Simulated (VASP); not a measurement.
# Be4SSe3 (ordered alloy cell): computed properties

All values below come from PBEsol GGA, VASP's PBE PAW potentials (set 64) (plane waves; VASP).

```
Item                                                                             Value
---------------------------------------------  ---------------------------------------
space group                                                                P-43m (215)
cell                                           a = b = c = 5.062 Å, α = β = γ = 90.00°
volume per atom                                                         16.21 Å^3/atom
band gap (over mesh and band path)                                             2.39 eV
smallest direct gap (over mesh and band path)                                  2.39 eV
band-edge character                                                     direct, Γ to Γ
density                                                                     3.90 g/cm³
```

Space group P-43m (No. 215); a = b = c = 5.062 Å, α = β = γ = 90.00°

```json
[
 {"atom": "Be", "site": "4e", "symmetry": ".3m", "x": "0.2571", "y": "0.2571", "z": "0.2571"},
 {"atom": "Se", "site": "3d", "symmetry": "-42.m", "x": "0.0000", "y": "0.0000", "z": "0.5000"},
 {"atom": "S", "site": "1b", "symmetry": "-43m", "x": "0.5000", "y": "0.5000", "z": "0.5000"}
]
```

The structure was generated: Be4SSe3 was put into an ordered model structure (P-43m), which need not be its known phase. It was relaxed first. Symmetry was kept, so distortions that lower it aren't found. The cubic cell folds the X points of the zincblende lattice onto Γ. Zincblende BeS and BeSe have indirect gaps from Γ to X, so the direct gap here comes from folding and doesn't imply strong absorption or emission at the edge.
